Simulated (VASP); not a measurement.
# Pa (P-1) in VASP: single point with r2SCAN

Aim: the single point of Pa with r2SCAN.

Program: VASP 6.6.1. These are calculated values, not measurements. Logs are shortened: lines on timing, memory, paths and dates and some standing lists are left out, and cuts for length are marked.

## (1) The cell of the first run

The typed cell holds 1 atom: a = 3.281 Å, b = 3.268 Å, c = 3.227 Å, α = 61.31°, β = 61.03°, γ = 60.72°.

## (2) Single point, r2SCAN

POSCAR

```
Pa
1.0
   -0.0423570000      2.3068870000      2.3321560000
    2.2910790000     -0.0403500000      2.3301490000
    2.2749100000      2.2887110000     -0.0241810000
Pa
1
Direct
    0.9815860000      0.9978560000      0.0899490000
```

INCAR.step1

```
ALGO = Normal
EDIFF = 1E-5
ENCUT = 800
GGA = PE
GGA_COMPAT = False
ISMEAR = -1
LASPH = True
LCHARG = False
LMAXMIX = 6
LREAL = False
LWAVE = True
NBANDS = 12
NELM = 200
PREC = Accurate
SIGMA = 0.1
```

INCAR.step2

```
ALGO = Normal
EDIFF = 1E-6
ENCUT = 800
GGA_COMPAT = False
ISIF = 2
ISMEAR = -1
ISTART = 1
LASPH = True
LCHARG = False
LMAXMIX = 6
LMIXTAU = True
LREAL = False
LWAVE = False
METAGGA = R2SCAN
NBANDS = 12
NELM = 200
PREC = Accurate
SIGMA = 0.1
```

KPOINTS

```
Automatic mesh
0
Gamma
  7 7 7
  0.5 0.5 0
```

Potentials or basis: VASP PAW PBE potentials, release 64 (Pa).

Command:

```console
$ cat potpaw_PBE.64/Pa/POTCAR > POTCAR
$ cp INCAR.step1 INCAR
$ mpirun -np 1 vasp_std > vasp.out
$ cp INCAR.step2 INCAR
$ mpirun -np 1 vasp_std > vasp.out
```

OUTCAR:

```text
EDIFF = 1E-6
   ENCUT = 800
   ISIF = 2
   ISMEAR = -1
   ISTART = 1
   LASPH = True
   LREAL = False
   METAGGA = R2SCAN
   NELM = 200
   PREC = Accurate

 ion  position               nearest neighbor table
   1  0.982  0.998  0.090-

  Warning from LATTYP: Got some problem with cell dimensions!
  Tried to take original basis but could not verify dimensions!
  LATTYP: Found a triclinic cell.
 ALAT       =     5.7230743047
 B/A-ratio  =     0.5783169042
 C/A-ratio  =     0.8188975672
 COS(alpha) =     0.0011904811
 COS(beta)  =     0.4063123335
 COS(gamma) =     0.8696453517

  Lattice vectors:

 A1 = (  -2.3757930000,   4.6541240000,   2.3341630000)
 A2 = (  -2.3334360000,   2.3472370000,   0.0020070000)
 A3 = (  -0.0261880000,  -0.0221740000,   4.6864860000)

Analysis of symmetry for initial positions (statically):
=====================================================================
 Subroutine PRICEL returns:
 Original cell was already a primitive cell.

 Routine SETGRP: Setting up the symmetry group for a
 triclinic supercell.

 Subroutine GETGRP returns: Found  2 space group operations
 (whereof  1 operations were pure point group operations)
 out of a pool of  2 trial point group operations.

The static configuration has the point symmetry C_1 .
 The point group associated with its full space group is S_2 .

Analysis of symmetry for dynamics (positions and initial velocities):
=====================================================================
 Subroutine PRICEL returns:
 Original cell was already a primitive cell.

 Routine SETGRP: Setting up the symmetry group for a
 triclinic supercell.

 Subroutine GETGRP returns: Found  2 space group operations
 (whereof  1 operations were pure point group operations)
 out of a pool of  2 trial point group operations.

The dynamic configuration has the point symmetry C_1 .
 The point group associated with its full space group is S_2 .

 Subroutine INISYM returns: Found  2 space group operations
 (whereof  1 operations are pure point group operations),
 and found     1 'primitive' translations

----------------------------------------------------------------------------------------

                                     Primitive cell

  volume of cell :      25.0252

  direct lattice vectors                    reciprocal lattice vectors
    -0.042357000  2.306887000  2.332156000    -0.213067776  0.214035517  0.213201577
     2.291079000 -0.040350000  2.330149000     0.215519385 -0.211963242  0.213580911
     2.274910000  2.288711000 -0.024181000     0.218559482  0.217454948 -0.211129302

  length of vectors
     3.280620879  3.268067544  3.227072709     0.369680933  0.370126771  0.373671625

  position of ions in fractional coordinates (direct lattice)
     0.981586000  0.997856000  0.089949000

  ion indices of the primitive-cell ions
   primitive index   ion index
                 1           1

----------------------------------------------------------------------------------------

 KPOINTS: Automatic mesh

Automatic generation of k-mesh.
 Grid dimensions read from file:
 generate k-points for:    7    7    7

 Generating k-lattice:

  Cartesian coordinates                     Fractional coordinates (reciprocal lattice)
    -0.030438254  0.030576502  0.030457368     0.142857143  0.000000000 -0.000000000
     0.030788484 -0.030280463  0.030511559     0.000000000  0.142857143  0.000000000
     0.031222783  0.031064993 -0.030161329     0.000000000  0.000000000  0.142857143

  Length of vectors
     0.052811562  0.052875253  0.053381661

  Shift w.r.t. Gamma in fractional coordinates (k-lattice)
     0.500000000  0.500000000  0.000000000

 Subroutine IBZKPT returns following result:
 ===========================================

 Found    172 irreducible k-points:

 Following reciprocal coordinates:
            Coordinates               Weight
  0.071429  0.071429  0.000000      2.000000
  0.214286  0.071429 -0.000000      2.000000
  0.357143  0.071429 -0.000000      2.000000
  0.500000  0.071429 -0.000000      2.000000
 -0.357143  0.071429  0.000000      2.000000
 -0.214286  0.071429  0.000000      2.000000
[... 16 lines left out ...]
  0.214286  0.500000  0.000000      2.000000
  0.357143  0.500000  0.000000      2.000000
 [... further k-points ...]
   k-points           NKPTS =    172   k-points in BZ     NKDIM =    172   number of bands    NBANDS=     12
   number of dos      NEDOS =    301   number of ions     NIONS =      1
   total plane-waves  NPLWV =  27000
   dimension x,y,z NGX =    30 NGY =   30 NGZ =   30
   dimension x,y,z NGXF=    60 NGYF=   60 NGZF=   60
   ions per type =               1
   NGX,Y,Z   is equivalent  to a cutoff of  15.20, 15.26, 15.45 a.u.
   NGXF,Y,Z  is equivalent  to a cutoff of  30.41, 30.52, 30.91 a.u.
 SYSTEM =  unknown system
   PREC   = accura    normal or accurate (medium, high low for compatibility)
   ISTART =      1    job   : 0-new  1-cont  2-samecut
   ICHARG =      0    charge: 1-file 2-atom 10-const
   ISPIN  =      1    spin polarized calculation?
   LNONCOLLINEAR =      F non collinear calculations
   LSORBIT =      F    spin-orbit coupling
   LASPH  =      T    aspherical Exc in radial PAW
   ENCUT  =  800.0 eV  58.80 Ry    7.67 a.u.   7.57  7.54  7.44*2*pi/ulx,y,z
   NELM   =    200;   NELMIN=  2; NELMDL=  0     # of ELM steps
   EDIFF  = 0.1E-05   stopping-criterion for ELM
   LREAL  =      F    real-space projection
   EDIFFG = 0.1E-04   stopping-criterion for IOM
   NSW    =      0    number of steps for IOM
   IBRION =     -1    ionic relax: 0-MD 1-quasi-New 2-CG
   NFREE  =      0    steps in history (QN), initial steepest desc. (CG)
   ISIF   =      2    stress and relaxation
   ISYM   =      2    0-nonsym 1-usesym 2-fastsym
   POTIM  = 0.5000    time-step for ionic-motion
   TEBEG  =    0.0;   TEEND  =   0.0 temperature during run
   PSTRESS=    0.0 pullay stress
   NELECT =      13.0000    total number of electrons
   NUPDOWN=      -1.0000    fix difference up-down
   EMIN   =  10.00;   EMAX   =-10.00  energy-range for DOS
   EFERMI =   0.00;   METHOD = LEGACY
   ISMEAR =    -1;   SIGMA  =   0.10  broadening in eV -4-tet -1-fermi 0-gaus
   EFERMI_NEDOS =   21; number of points for ismear=-14 and -15
   IALGO  =     38    algorithm
   IMIX   =      4    mixing-type and parameters
     AMIX     =   0.40;   BMIX     =  1.00
     AMIX_MAG =   1.60;   BMIX_MAG =  1.00
  volume/ion in A,a.u.               =      25.03       168.88
  Fermi-wavevector in a.u.,A,eV,Ry     =   1.316023  2.486923 23.564155  1.731917
  Thomas-Fermi vector in A             =   2.446164
   LORBIT       =      0    0 simple, 1 ext, 2 COOP (PROOUT), +10 PAW based schemes
   METAGGA = R2SCAN    functional components
   LHFCALC =     F    Hartree Fock is set to
   AEXX    =    0.0000 exact exchange contribution
   IVDW    =     0    specifies the selected vdW correction
   LEPSILON=     F    determine dielectric tensor
   LRPA    =     F    only Hartree local field effects (RPA)
 non-spin polarized calculation
  energy-cutoff  :      800.00
  volume of cell :       25.03
 maximum number of plane-waves:      1303
   NGX = 15   NGY = 15   NGZ = 15

 number of electron      13.0000000 magnetization

 Free energy of the ion-electron system (eV)
  ---------------------------------------------------
  ext. energy  EPLUGINS =         0.00000000
  ---------------------------------------------------
  free energy    TOTEN  =       -76.87155150 eV

  energy without entropy =      -76.82530431  energy(sigma->0) =      -76.84842790

 E-fermi :  13.2558     XC(G=0): -13.2007

 val. band max:       13.2341460068   @ k =  -0.0714   0.2143   0.2857
 cond. band min:      13.3268100998   @ k =  -0.2143   0.5000   0.2857
 fundamental gap:      0.0926640930
 Fermi energy:        13.2558453891

 k-point     1 :       0.0714    0.0714    0.0000
  band No.  band energies     occupation
      1     -30.3086      2.00000
      2      -4.5809      2.00000
      3      -4.4590      2.00000
      4      -4.2870      2.00000
      5       8.4017      2.00000
      6      11.8926      2.00000
      7      13.4412      0.27100
      8      13.6822      0.02775
      9      13.8779      0.00397
     10      14.3324      0.00004
     11      14.4303      0.00002
     12      14.8603      0.00000

 k-point     2 :       0.2143    0.0714   -0.0000
  band No.  band energies     occupation
      1     -30.1731      2.00000
      2      -5.9124      2.00000
      3      -4.5583      2.00000
      4      -4.4852      2.00000
      5       9.8170      2.00000
      6      11.7374      2.00000
      7      12.9732      1.88823
      8      13.7704      0.01158
      9      14.0213      0.00095
     10      14.1268      0.00033
     11      14.5199      0.00001
     12      15.3242      0.00000

 k-point     3 :       0.3571    0.0714   -0.0000
  band No.  band energies     occupation
      1     -29.9680      2.00000
      2      -7.4718      2.00000
      3      -4.7888      2.00000
      4      -4.6917      2.00000
      5       9.9248      2.00000
      6      12.3582      1.99975
      7      13.3559      0.53758
      8      13.9112      0.00285
      9      14.1291      0.00032
     10      14.2449      0.00010
     11      14.3839      0.00003
     12      15.5672      0.00000

 k-point     4 :       0.5000    0.0714   -0.0000
  band No.  band energies     occupation
      1     -29.8486      2.00000
      2      -8.2249      2.00000
      3      -4.9847      2.00000
      4      -4.7484      2.00000
      5       9.7607      2.00000
      6      12.0756      1.99999
      7      13.9043      0.00305
      8      13.9768      0.00148
      9      14.0722      0.00057
     10      14.5176      0.00001
     11      14.6800      0.00000
     12      15.4057      0.00000

 k-point     5 :      -0.3571    0.0714    0.0000
  band No.  band energies     occupation
      1     -29.9133      2.00000
      2      -7.8234      2.00000
      3      -5.0000      2.00000
      4      -4.6160      2.00000
      5       9.8796      2.00000
      6      12.2554      1.99991
      7      13.8096      0.00785
      8      14.0361      0.00082
      9      14.0707      0.00058
     10      14.3004      0.00006
     11      14.4206      0.00002
     12      15.4884      0.00000
[... 228 lines left out ...]
      1     -29.9105      2.00000
      2      -7.8258      2.00000
      3      -5.0090      2.00000
      4      -4.6215      2.00000
      5       9.8762      2.00000
      6      12.2561      1.99991
      7      13.8091      0.00788
      8      14.0384      0.00080
      9      14.0999      0.00043
     10      14.2552      0.00009
     11      14.4221      0.00002
     12      15.4937      0.00000

 k-point    22 :       0.0714    0.5000    0.0000
  band No.  band energies     occupation
      1     -29.8450      2.00000
      2      -8.2305      2.00000
      3      -4.9916      2.00000
      4      -4.7557      2.00000
      5       9.7557      2.00000
      6      12.0751      1.99999
      7      13.8994      0.00320
      8      13.9995      0.00118
      9      14.0596      0.00065
     10      14.4893      0.00001
     11      14.6856      0.00000
     12      15.3917      0.00000

 k-point    23 :       0.2143    0.5000    0.0000
  band No.  band energies     occupation
      1     -29.7878      2.00000
      2      -7.8114      2.00000
      3      -5.8689      2.00000
      4      -5.0721      2.00000
      5      10.3220      2.00000
      6      12.1070      1.99998
      7      13.0128      1.83822
      8      14.1362      0.00030
      9      14.3900      0.00002
     10      14.5146      0.00001
     11      14.9112      0.00000
     12      15.2451      0.00000

 k-point    24 :       0.3571    0.5000    0.0000
  band No.  band energies     occupation
      1     -29.7145      2.00000
      2      -7.7941      2.00000
      3      -6.1201      2.00000
      4      -5.4388      2.00000
      5       9.4118      2.00000
      6      10.4543      2.00000
      7      14.0352      0.00082
      8      14.1963      0.00016
      9      14.4746      0.00001
     10      14.5877      0.00000
     11      14.9765      0.00000
     12      15.1183      0.00000

 [... further k-points ...]
[... 5 lines left out ...]
  --------------------------------------------------------------------------------------
  -------------------------------------------------------------------------------------
  Total        0.1190043      0.0769547      0.0833855      0.1985060      0.1910004      0.2271809
  in kB        7.6189622      4.9268384      5.3385545     12.7088632     12.2283362     14.5447045
  external PRESSURE =       5.9614517 kB  Pullay stress =       0.0000000 kB

 VOLUME and BASIS-vectors are now :
 -----------------------------------------------------------------------------
  energy-cutoff  :      800.00
  volume of cell :       25.03
      direct lattice vectors                 reciprocal lattice vectors
    -0.042357000  2.306887000  2.332156000    -0.213067776  0.214035517  0.213201577
     2.291079000 -0.040350000  2.330149000     0.215519385 -0.211963242  0.213580911
     2.274910000  2.288711000 -0.024181000     0.218559482  0.217454948 -0.211129302

 POSITION                                       TOTAL-FORCE (eV/Angst)
 -----------------------------------------------------------------------------------
      2.44922      2.43001      4.61219        -0.000000     -0.000000     -0.000000
 -----------------------------------------------------------------------------------
    total drift:                               -0.000000     -0.000000     -0.000001

  FREE ENERGIE OF THE ION-ELECTRON SYSTEM (eV)
  ---------------------------------------------------
  free  energy   TOTEN  =       -76.8715515009 eV

  energy  without entropy=      -76.8253043068  energy(sigma->0) =      -76.84842790
```

It took 9.5 min on 1 thread of Intel Xeon 8259CL, shared host; peak memory 0.28 GiB.

What came out:

* Free energy: -76.8716 eV
* Pressure: 0.6 GPa
* Band gap on the k mesh: zero (an odd number of electrons rules out a gap without spin polarisation)

Levels at points of the mesh, in eV from the Fermi level:
| k point | band 5 | band 6 | band 7 | band 8 | band 9 | band 10 |
| --- | --- | --- | --- | --- | --- | --- |
| (0.50, 0.50, 0.00) | -4.47 | -3.61 | 0.94 | 1.12 | 1.24 | 1.35 |

Caveat: the PAW data sets were made with another functional, which shifts forces and pressure a little; spin-orbit coupling is left out, which moves the levels of the heavy elements.

The gap in the log of VASP goes by the Fermi energy; the results here count the filled bands.